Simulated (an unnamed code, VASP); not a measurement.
MoHSeS: VASP beside the unnamed code

```
Mo S Se H
1.0
     3.17423    0.00000    0.00000
    -1.58711    2.74896    0.00000
     0.00000    0.00000   18.85934
Mo S Se H
1 1 1 1
Direct
  0.00000 0.00000 0.30747
  0.33333 0.66667 0.39022
  0.66667 0.33333 0.21210
  0.66667 0.83333 0.44653
```

Alike in both runs: functional PBE; dispersion D3(BJ); k mesh 9 × 9 × 1; occupations gaussian, width 0.1 eV; collinear spin.

The unnamed code relaxed the structure, and its values are those at the end. VASP's run is a single point on that final structure, the one shown.

|  | VASP | unnamed code |
| --- | --- | --- |
| version | VASP 6.6.1 | unnamed code |
| potentials or method | VASP PAW PBE potentials, release 64 (Mo_sv, S, Se, H) | scalar-relativistic, plane waves, PAW |
| plane-wave cutoff (eV) | 520 | 420 |
| valence electrons in the cell | 27 | 37 |

The unnamed code gave:

- gap on the k mesh at the Fermi level (eV): none
- rms of the force components (eV/Å): 0.546
- net moment per atom (μB): 0.00
- work function, face that differs most (eV): 3.35

Which values does VASP return?

gap on the k mesh at the Fermi level (eV): none; rms of the force components (eV/Å): 0.559; net moment per atom (μB): 0.00; work function, face that differs most (eV): 3.34.

A gap of «none» marks a metal or a gap that the smearing closes. The two sets of potentials don't hold the same shells in valence. The unnamed code warned: «seeded_moment_not_kept».

How long it took:

- unnamed code: 125 s of wall time on 1 thread of an Arm Neoverse V2, started by `dft run input.yaml --threads 1 --pin off --max-ram 3072MiB --backend cpu --events-out ev --progress --plain --runs-dir out`.

Each run was timed once on a shared host, so it is rough. The unnamed code's time covers its whole relaxation, of 4 steps. The unnamed code was a development build.
